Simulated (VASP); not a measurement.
Calculation: PBEsol GGA, VASP's PBE PAW potentials (set 64) (plane waves; VASP).

VASP ran on this input.

**INCAR**
```
ALGO  =  Normal
EDIFF  =  1E-6
ENCUT  =  400
GGA  =  PS
ISIF  =  2
ISMEAR  =  0
LASPH  =  .True.
LCHARG  =  .False.
LMAXMIX  =  6
LREAL  =  .False.
LWAVE  =  .False.
NELM  =  100
PREC  =  Accurate
SIGMA  =  0.01
SYSTEM  =  NaTaO3
```

File POSCAR:
```
NaTaO3
1
    3.9578880000     0.0000000000     0.0000000000
    0.0000000000     3.9578880000     0.0000000000
    0.0000000000     0.0000000000     3.9578880000
Na Ta O
1 1 3
Direct
  0.0000000000   0.0000000000   0.0000000000
  0.5000000000   0.5000000000   0.5000000000
  0.5000000000   0.0000000000   0.5000000000
  0.0000000000   0.5000000000   0.5000000000
  0.5000000000   0.5000000000   0.0000000000
```

### KPOINTS
```
Regular mesh
0
G
  6 6 6
```

POTCAR, in this order: Na_pv Ta_pv O (PBE.64 set). Program: vasp_std.

The run wrote:

### OUTCAR
```
 ion  position               nearest neighbor table
   1  0.000  0.000  0.000-
   2  0.500  0.500  0.500-   3 1.98   4 1.98   5 1.98   5 1.98   3 1.98   4 1.98
   3  0.500  0.000  0.500-   2 1.98   2 1.98
   4  0.000  0.500  0.500-   2 1.98   2 1.98
   5  0.500  0.500  0.000-   2 1.98   2 1.98
  LATTYP: Found a simple cubic cell.
 ALAT       =     3.9578880000
 Subroutine PRICEL returns:
 Original cell was already a primitive cell.
 Subroutine GETGRP returns: Found 48 space group operations
The static configuration has the point symmetry O_h .
The dynamic configuration has the point symmetry O_h .
 Subroutine INISYM returns: Found 48 space group operations
 Subroutine IBZKPT returns following result:
 Found     20 irreducible k-points:

 Following reciprocal coordinates:
            Coordinates               Weight
  0.000000  0.000000  0.000000      1.000000
  0.166667  0.000000  0.000000      6.000000
  0.333333  0.000000  0.000000      6.000000
  0.500000  0.000000  0.000000      3.000000
  0.166667  0.166667  0.000000     12.000000
  0.333333  0.166667  0.000000     24.000000
...
```

**OSZICAR**
```
       N       E                     dE             d eps       ncg     rms          rms(c)
DAV:   1     0.321259564878E+03    0.32126E+03   -0.17665E+04   936   0.150E+03
DAV:   2    -0.235816285251E+02   -0.34484E+03   -0.33763E+03  1018   0.438E+02
DAV:   3    -0.498626963564E+02   -0.26281E+02   -0.26171E+02  1098   0.123E+02
DAV:   4    -0.503410189917E+02   -0.47832E+00   -0.47796E+00   970   0.184E+01
DAV:   5    -0.503531280244E+02   -0.12109E-01   -0.12108E-01  1102   0.277E+00    0.371E+01
DAV:   6    -0.432281367913E+02    0.71250E+01   -0.34482E+01  1070   0.478E+01    0.148E+01
DAV:   7    -0.430524881708E+02    0.17565E+00   -0.15567E+00   948   0.946E+00    0.903E+00
DAV:   8    -0.429837604751E+02    0.68728E-01   -0.21222E-01  1094   0.443E+00    0.832E-01
DAV:   9    -0.429796232239E+02    0.41373E-02   -0.94195E-03  1018   0.865E-01    0.217E-01
DAV:  10    -0.429782249566E+02    0.13983E-02   -0.10462E-02  1084   0.816E-01    0.590E-02
DAV:  11    -0.429781791841E+02    0.45773E-04   -0.54527E-04  1012   0.199E-01    0.277E-02
DAV:  12    -0.429781887077E+02   -0.95236E-05   -0.39428E-05  1000   0.595E-02    0.734E-03
DAV:  13    -0.429781879313E+02    0.77643E-06   -0.55757E-06  1024   0.168E-02
   1 F= -.42978188E+02 E0= -.42978188E+02  d E =-.209773E-32
```

File OUTCAR:
```
------------------------ aborting loop because EDIFF is reached ----------------------------------------
  FORCE on cell =-STRESS in cart. coord.  units (eV):
  Direction    XX          YY          ZZ          XY          YZ          ZX
  --------------------------------------------------------------------------------------
  Total       -2.4085928     -2.4085928     -2.4085928     -0.0000000      0.0000000     -0.0000000
  in kB      -62.2419900    -62.2419900    -62.2419900     -0.0000000      0.0000000     -0.0000000
  external PRESSURE =     -62.2419900 kB  Pullay stress =       0.0000000 kB
  volume of cell :       62.00
      direct lattice vectors                 reciprocal lattice vectors
     3.957888000  0.000000000  0.000000000     0.252660005  0.000000000  0.000000000
     0.000000000  3.957888000  0.000000000     0.000000000  0.252660005  0.000000000
     0.000000000  0.000000000  3.957888000     0.000000000  0.000000000  0.252660005
 POSITION                                       TOTAL-FORCE (eV/Angst)
 -----------------------------------------------------------------------------------
      0.00000      0.00000      0.00000         0.000000      0.000000      0.000000
      1.97894      1.97894      1.97894         0.000000      0.000000      0.000000
      1.97894      0.00000      1.97894         0.000000      0.000000      0.000000
      0.00000      1.97894      1.97894         0.000000      0.000000      0.000000
      1.97894      1.97894      0.00000         0.000000      0.000000      0.000000
 -----------------------------------------------------------------------------------
    total drift:                                0.000000      0.000000      0.000000
  FREE ENERGIE OF THE ION-ELECTRON SYSTEM (eV)
  ---------------------------------------------------
  free  energy   TOTEN  =       -42.9781879313 eV

  energy  without entropy=      -42.9781879313  energy(sigma->0) =      -42.97818793
```
(Selected blocks of OUTCAR.)

At this cut-off the stress carries a Pulay error, which pulls relaxed volumes low.

The structure comes from a computed database's NaTaO3 entry (Pm-3m); how it stands against other phases isn't given here. The cell was not relaxed at this level, and its volume differs by -5.9 % from the start's.
